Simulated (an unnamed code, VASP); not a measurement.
# HfTe2: VASP beside the unnamed code, part 2 of 2

Wanted: the spread between two codes on one cell, functional and k mesh. The cell is taken from a series of runs on this material, whose earlier steps may have relaxed, scaled, displaced or heated it; both programs get it as it stands.

VASP 6.6.1 and the unnamed code.

So far: Starting point; VASP: zone-centre phonons, PBEsol.

## 3. The unnamed code: zone-centre phonons, PBEsol

Level of this step: the unnamed code beside VASP: Kohn-Sham DFT, plane waves, PBEsol (unnamed code).

The unnamed code runs on its PAW soft_1 files.

The same cell, functional, mesh and smearing now go to the unnamed code, which takes its cutoff from its data sets.

File input.yaml:

```yaml
crystal:
  lattice:
    - [3.9190872172, 0.0, 0.0]
    - [-1.9595436086, 3.3940290898, 0.0]
    - [0.0, 0.0, 30.424]
  atoms:
    - { symbol: Hf, position: [0.0, 0.0, 0.328687878] }
    - { symbol: Te, position: [0.3333333333, 0.6666666667, 0.3866347795] }
    - { symbol: Te, position: [0.6666666667, 0.3333333333, 0.2707409765] }
  periodic: [true, true, false]
kpoints:
  mp_grid: { grid: [12, 12, 1] }
hamiltonian:
  xc: pbesol
  pseudopotentials: { kind: paw, paw: { folder: soft_1 }, xc_functional: pbe }
scf:
  occupations: { method: methfessel_paxton, width: 0.2 }
output:
  eigenvalues: true
phonons:
  method: dfpt
```

Run with:

```sh
> dft run input.yaml --threads 4 --pin off --max-ram 16384MiB --backend cpu --events-out ev --progress --plain --runs-dir out
```

Numbers of over 12 decimals in the logs are rounded to 6 here.

What it wrote:

```text
Warning: crystal.symmetry: narrowed to the stabiliser of the run's FFT grids — unitary ops 12 → 6. A phonons.method: dfpt run fills in the rows of the dynamical matrix that it does not solve by its symmetry operations, which is exact only for operations that map its FFT grids onto themselves: filled in by any other, the frequencies could depend on the order in which like atoms are typed, or, by more than the grids' own error, on where the crystal sits among the grids' points. Excluded: 6 operations. The run can therefore solve more perturbations, solve them on more k-points, or both, and cost more. [rest of the remark cut]
Engine: dft, aarch64-unknown-linux-gnu
Pseudopotentials: kind: paw
Pseudopotential: Hf, paw, valence charge 26, recommended cutoff 420 eV (normal), soft_1/Hf.paw
Pseudopotential: Te, paw, valence charge 16, recommended cutoff 420 eV (normal), soft_1/Te.paw
Functional definition: PBEsol
  exchange = pbesol_x
  correlation = pbesol_c
Crystal: 3 atoms, lattice volume = 404.685 Å³
Basis set: ecut = 420 eV, 8009 PW (Γ), exchange–correlation on 54×54×432 points (8 copies of the dense FFT grid, shifted against one another)
Bands: 35, of which v1, the nominal top of the filled ones, is band 29 counted from 1 (28 counted from 0)
Symmetry: 12 space group operations
k-points: 43 of 144 (irreducible under 2 space group operations, time reversal used)
Non-local potential: Hf, projectors of the file, l = 0: 3, l = 1: 2, l = 2: 2, l = 3: 3
Non-local potential: Te, projectors of the file, l = 0: 2, l = 1: 2, l = 2: 2, l = 3: 1
PAW form: soft (Blöchl's): semilocal exchange-correlation on the pseudo side does not see the compensation charge
PAW frozen core: Hf, regenerated for the run's functional, and the local potential with it (the file was generated under x = pbe(κ = 0.804, μ = 0.219515), c = pbe(β = 0.066725))
PAW frozen core: Te, regenerated for the run's functional, and the local potential with it (the file was generated under x = pbe(κ = 0.804, μ = 0.219515), c = pbe(β = 0.066725))
PAW one-centre angular grid: Hf, 590 points (default); XC on 64 Gauss nodes
PAW one-centre angular grid: Te, 590 points (default); XC on 64 Gauss nodes
Initial density: superposition of atomic densities (neutral atoms: chi_scale 0, normalization atom)
Initial wavefunctions: pseudopotential atomic-orbital guess
Functional: x = pbesol(κ = 0.804, μ = 0.123457), c = pbesol(β = 0.046)
iter 1 solved again at ethr=1.80e-3 eV; its pass at ethr=3.10e-3 eV (dr2=1.04e0 eV) is discarded
SCF iter   1: F=—  HF=-29404.603370 eV  |F-HF|=—  |Δ(HF+E_count)|=         —  Δρ=1.34e-2  dr2=1.05e0  ethr=1.80e-3  ⟨swp⟩=1.4  Hψ=11198  notcnv=0
preconditioner: auto → LDOS  [insulator: Δε(μ)=0.154 eV  Ē_g=11.148 eV  σ=0.200 eV  W_gap=0.55  n_scr=60 (ndim 8)  ℏωp=10.1 eV  f_vac=0.750  D(μ)=0.68/eV (n_scr^D=4)  ε∞_Penn≈1.8  β→1.0]
SCF iter   2: F=—  HF=-29404.563388 eV  |F-HF|=—  |Δ(HF+E_count)|=   4.00e-2  S|Δr|=    0.00e0  Δρ=8.99e-3  dr2=7.43e-1  ethr=1.80e-3  ⟨swp⟩=4.3  Hψ=4398  notcnv=0  defer=20
SCF iter   3: F=—  HF=-29404.337983 eV  |F-HF|=—  |Δ(HF+E_count)|=   2.25e-1  S|Δr|=    0.00e0  Δρ=2.72e-3  dr2=7.04e-2  ethr=1.28e-3  ⟨swp⟩=3.5  Hψ=3630  notcnv=0  defer=32
SCF iter   4: F=—  HF=-29404.312822 eV  |F-HF|=—  |Δ(HF+E_count)|=   2.52e-2  S|Δr|=    0.00e0  Δρ=8.53e-4  dr2=3.18e-3  ethr=1.21e-4  ⟨swp⟩=3.3  Hψ=3342  notcnv=0  defer=30
SCF iter   5: F=—  HF=-29404.312999 eV  |F-HF|=—  |Δ(HF+E_count)|=   1.77e-4  S|Δr|=    0.00e0  Δρ=2.55e-4  dr2=4.86e-4  ethr=5.48e-6  ⟨swp⟩=3.0  Hψ=3050  notcnv=0  defer=30
SCF iter   6: F=—  HF=-29404.312844 eV  |F-HF|=—  |Δ(HF+E_count)|=   1.55e-4  S|Δr|=    0.00e0  Δρ=9.49e-5  dr2=2.29e-5  ethr=8.38e-7  ⟨swp⟩=2.9  Hψ=3156  notcnv=0  defer=30
SCF iter   7: F=—  HF=-29404.312858 eV  |F-HF|=—  |Δ(HF+E_count)|=   1.41e-5  S|Δr|=    0.00e0  Δρ=3.35e-5  dr2=2.14e-6  ethr=3.94e-8  ⟨swp⟩=3.6  Hψ=3593  notcnv=0  defer=30
SCF iter   8: F=—  HF=-29404.312944 eV  |F-HF|=—  |Δ(HF+E_count)|=   8.57e-5  S|Δr|=    0.00e0  Δρ=3.82e-6  dr2=1.03e-7  ethr=3.69e-9  ⟨swp⟩=2.8  Hψ=2979  notcnv=0  defer=30
SCF iter   9: F=—  HF=-29404.312944 eV  |F-HF|=—  |Δ(HF+E_count)|=   1.84e-7  S|Δr|=    0.00e0  Δρ=7.04e-7  dr2=1.48e-9  ethr=1.77e-10  ⟨swp⟩=3.8  Hψ=3504  notcnv=0  defer=30
SCF iter  10: F=—  HF=-29404.312944 eV  |F-HF|=—  |Δ(HF+E_count)|=   2.82e-8  S|Δr|=    0.00e0  Δρ=1.22e-7  dr2=5.22e-11  ethr=2.55e-12  ⟨swp⟩=3.6  Hψ=3432  notcnv=0  defer=30
SCF iter  11: F=-29404.312944 eV  HF=-29404.312944 eV  |F-HF|=6.48e-10  |Δ(HF+E_count)|=   2.01e-9  S|Δr|=    0.00e0  Δρ=3.60e-8  dr2=4.49e-12  ethr=1.00e-12  ⟨swp⟩=22.2  Hψ=12348  notcnv=0
SCF 1 converged in 11 iterations: F = -29404.312944 eV  dr2 = 4.49e-12
  greatest PAW one-centre occupation: 0.998 electrons in one spin orbital (limit 2), on the Hf atom at site 0 (counted from 0), in its partial waves of l = 3
DFPT response loops at Γ: preconditioner auto → none (partly filled bands, converged f_vac=0.757); β = 0.50; Broyden in place of MSR1
SCF converged after 11 iterations
Stability not checked: this state was not tested for a lower state beside it, because cold or Methfessel-Paxton smearing, or corrected tetrahedra, fill the levels in a way that the test cannot read (fill_not_monotonic; see scf.lower_state_search)
Free energy (F): -29404.312944 eV
Harris-Foulkes:  -29404.312944 eV  (|F-HF|=6.48e-10)
Internal energy: -29404.308976 eV  (E = F + TS)
E sigma→0 (E₀):  -29404.311952 eV
Entropy (-TS):   -0.003968 eV (-1.323 meV/atom)
Fermi energy:    -4.783816 eV
--- Per-component energies (eV) ---
  E_band       = -1570.556016
  E_kinetic    = 751.479286
  E_local      = -147731.417802  (includes V_loc(G=0)·N_el)
  E_nonlocal   = 204.825529
  E_hartree    = 73259.500402
  E_xc         = -506.049099
  E_vxc        = -456.425342  (∫ρ·V_xc dr)
  E_paw        = -16765.740899  (= ΣΔE_a)
  E_vpaw       = -858.018710  (= ΣTr[D̂ρ^β])
  E_aug_tail   = 0.000271  (compensation charges beyond the density's cutoff)
  E_ewald      = 61381.092657
  E_core_change = 2.000679  (= ΣΔE_core)
  E_smearing   = -0.003968  (= −TS)
  E_closure    = 0.000000  (closes the sum)
  Σ components = -29404.312944   (vs F -29404.312944, Δ=0.00e0)
--- Band table (eV; the first three rows and the last of 43) ---
  k-point 0: bands = [... 25 lower, -6.8215, -6.2410, -4.3334, -4.3334, -3.8460, -3.8460, -3.8031, -0.8654, ... 2 higher]
  k-point 1: bands = [... 25 lower, -6.7980, -5.9924, -5.1773, -4.7498, -3.8925, -3.4316, -3.3710, -1.0407 (-1.0407°), ... 2 higher]
  k-point 2: bands = [... 25 lower, -6.7517, -6.3961, -5.7878, -5.2517, -4.1049, -2.9942, -2.9540, -1.4950 (-1.4950°), ... 2 higher]
  k-point 42: bands = [... 25 lower, -7.6746, -7.3473, -7.2350, -6.5638, -3.3469, -3.0715, -2.2331, -1.5377, ... 2 higher]
  ° read free of the cell's end (the report's vacuum.weakly_bound_levels)
--- Phonons (Γ-DFPT): 6 representative perturbations + reference, on 43 of 144 k-points (Σ response iterations 26) ---
  ASR residual: 1.878e-4 → 0.000e0 eV/Å²; symmetrization residual: 1.770e-4 eV/Å²
  The last average, over the group as it would stand without the narrowing to the FFT grids, took up to 1.723e-5 eV/Å² of the zone centre's force constants
  ASR residual per site (eV/Å²): 4.64e-5 1.88e-4 5.00e-5
  Γ frequencies (cm⁻¹): 0.00 0.00 0.00 99.05 99.05 101.29 101.29 139.62 179.44
  non-analytic LO–TO correction: not included (Born effective charges unavailable; polar crystals: no LO–TO splitting at Γ)
```

Run time: 2.4 min. Hardware: 4 threads of Arm Neoverse V1, shared host; peak memory 2.1 GiB.

Reading the cycles: dr2 is the Hartree energy of the density residual (eV), the measure of convergence; HF is the Harris–Foulkes estimate of the energy, which meets the free energy F at convergence.

## 4. Comparison

Known differences besides the potentials themselves: the unnamed code cuts the interaction across the vacuum, VASP repeats the sheet without a dipole correction; the data sets hold 58 valence electrons in the unnamed code (on its PAW soft_1 files) and 22 in VASP; the cutoff is 420 eV in the unnamed code and 500 eV in VASP; the unnamed code makes its cores anew for this functional, VASP keeps those of its PBE data sets. Total energies have different zeros and are not compared.

Both answers:

| quantity | unnamed code | VASP | difference |
| --- | --- | --- | --- |
| optical mode 1 to 2 (cm⁻¹) | 99.0 | 98.3 | +0.78 % |
| optical mode 3 to 4 (cm⁻¹) | 101.3 | 101.2 | +0.08 % |
| optical mode 5 (cm⁻¹) | 139.6 | 139.7 | -0.04 % |
| optical mode 6 (cm⁻¹) | 179.4 | 179.1 | +0.19 % |

Modes are paired by rising frequency, not by their patterns, so a pair may set unlike modes beside each other; they are those without the splitting of longitudinal modes. Where the cell holds vacuum, a pressure given here is an average over it and none of the material.

## 5. What came out

```yaml
r_m_s_difference_of_the_optical_zone_centre_modes_each_program_s_sorted_by_frequency_zone_centre_phonons_pbesol: 0.46 cm⁻¹
difference_in_optical_mode_1_to_2_zone_centre_phonons_pbesol: +0.8 %
```

The r.m.s. difference of the optical zone-centre modes, each program's sorted by frequency is 0.46 cm⁻¹ (zone-centre phonons, PBEsol). The data sets hold unlike numbers of valence electrons (58 in the unnamed code and 22 in VASP), so part of the differences may come from the potentials. Among the rows given in per cent, the largest difference of the zone-centre phonons, PBEsol pair is in optical mode 1 to 2, +0.8 %. Such differences can come from data sets, numerical settings and the points named under the comparisons, not from the functional's error against experiment.

[Lines on the potential files, build, host, timing and source positions are cut from VASP's logs without a mark.]

[Logs are printed without paths, hosts, clocks, repeated set-up lines and the standing remarks that a program may print on its own settings, such as how far it seeks lower states.]

[Hosts, paths, dates, database ids (printed as entryN), source tags and the programs' standing remarks are cut or masked in the printed files.]

[VASP runs that did not converge can be left out without a line of their own.]
